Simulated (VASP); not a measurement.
These are LDA (Ceperley-Alder, Perdew-Zunger), VASP's LDA PAW potentials (set 64) (plane waves; VASP) values and carry that method's errors.

A VASP calculation is set up with these files.

**POSCAR**
```
TlCl
3.6952460
  1.0000001023   0.0000000000   0.0000000000
  0.0000000000   1.0000001023   0.0000000000
  0.0000000000   0.0000000000   1.0000001023
Tl Cl
1 1
Cart
  0.0000000000   0.0000000000   0.0000000000
  0.5000000512   0.5000000512   0.5000000512
```

**INCAR**
```
LWAVE=.FALSE.
ALGO=Normal
LREAL=.FALSE.
LEPSILON=.TRUE.
LASPH=.TRUE.   # aspherical one-centre terms
SIGMA=0.01   # width (eV)
NELM=100
SYSTEM=TlCl
LMAXMIX=4   # l cut-off of mixed one-centre charges
IBRION=8   # DFPT with symmetry
LCHARG=.FALSE.
ENCUT=400   # plane-wave cut-off (eV)
NSW=1
EDIFF=1E-8   # SCF stop (eV)
PREC=Accurate
ISMEAR=0
```

KPOINTS:
```
Regular mesh
0
G
  10 10 10
```

POTCAR, in this order: Tl_d Cl (LDA.64 set). Program: vasp_std.

The run wrote:

**OUTCAR**
```


 HEAD OF MICROSCOPIC STATIC DIELECTRIC TENSOR (INDEPENDENT PARTICLE, excluding Hartree and local field effects)
 ------------------------------------------------------
           7.090593     0.000000     0.000000
           0.000000     7.090593     0.000000
          -0.000000     0.000000     7.090593
 ------------------------------------------------------

 MACROSCOPIC STATIC DIELECTRIC TENSOR (including local field effects in DFT)
 ------------------------------------------------------
           6.412445    -0.000000     0.000000
           0.000000     6.412445     0.000000
           0.000000     0.000000     6.412445
 ------------------------------------------------------

 PIEZOELECTRIC TENSOR (including local field effects)  for field in x, y, z        (e  Angst)
          XX          YY          ZZ          XY          YZ          ZX
  --------------------------------------------------------------------------------
  x     0.00000     0.00000     0.00000     0.00000     0.00000     0.00000
  y     0.00000     0.00000     0.00000     0.00000     0.00000     0.00000
  z     0.00000     0.00000     0.00000     0.00000     0.00000     0.00000

 PIEZOELECTRIC TENSOR (including local field effects)  for field in x, y, z        (C/m^2)
          XX          YY          ZZ          XY          YZ          ZX
  --------------------------------------------------------------------------------
  x     0.00000     0.00000     0.00000     0.00000     0.00000     0.00000
  y     0.00000     0.00000     0.00000     0.00000     0.00000     0.00000
  z     0.00000     0.00000     0.00000     0.00000     0.00000     0.00000

 BORN EFFECTIVE CHARGES (including local field effects) (in |e|, cummulative output)
 ---------------------------------------------------------------------------------
 ion    1
    1     2.17843     0.00000     0.00000
    2    -0.00000     2.17843     0.00000
    3    -0.00000     0.00000     2.17843
 ion    2
    1    -2.17843     0.00000     0.00000
    2     0.00000    -2.17843    -0.00000
    3     0.00000    -0.00000    -2.17843

   1 f  =    1.886503 THz    11.853247 2PiTHz   62.926960 cm-1     7.801945 meV

   2 f  =    1.886503 THz    11.853247 2PiTHz   62.926960 cm-1     7.801945 meV

   3 f  =    1.886503 THz    11.853247 2PiTHz   62.926960 cm-1     7.801945 meV

   4 f/i=    0.006686 THz     0.042009 2PiTHz    0.223020 cm-1     0.027651 meV

   5 f/i=    0.006686 THz     0.042009 2PiTHz    0.223020 cm-1     0.027651 meV

   6 f/i=    0.006686 THz     0.042009 2PiTHz    0.223020 cm-1     0.027651 meV

 MACROSCOPIC STATIC DIELECTRIC TENSOR IONIC CONTRIBUTION
 ------------------------------------------------------
          38.411988    -0.000000     0.000000
          -0.000000    38.411988    -0.000000
           0.000000    -0.000000    38.411988
 ------------------------------------------------------

 ELASTIC MODULI CONTR FROM IONIC RELAXATION (kBar)
 Direction    XX          YY          ZZ          XY          YZ          ZX
 --------------------------------------------------------------------------------
 XX           0.0000      0.0000      0.0000      0.0000      0.0000      0.0000
 YY           0.0000      0.0000      0.0000      0.0000      0.0000      0.0000
 ZZ           0.0000      0.0000      0.0000      0.0000      0.0000      0.0000
 XY           0.0000      0.0000      0.0000      0.0000      0.0000      0.0000
 YZ           0.0000      0.0000      0.0000      0.0000      0.0000      0.0000
 ZX           0.0000      0.0000      0.0000      0.0000      0.0000      0.0000
 --------------------------------------------------------------------------------

 PIEZOELECTRIC TENSOR IONIC CONTR  for field in x, y, z        (C/m^2)
          XX          YY          ZZ          XY          YZ          ZX
  --------------------------------------------------------------------------------
  x     0.00000     0.00000     0.00000     0.00000     0.00000     0.00000
  y     0.00000     0.00000     0.00000     0.00000     0.00000     0.00000
  z     0.00000     0.00000     0.00000     0.00000     0.00000     0.00000
```
(Selected blocks of OUTCAR.)

The dielectric response may not be converged in the k-mesh; for small gaps it tends to come out too large.

The structure comes from a computed database's TlCl entry (Pm-3m); how it stands against other phases isn't given here. It was relaxed first, which changed the volume by -11 %.
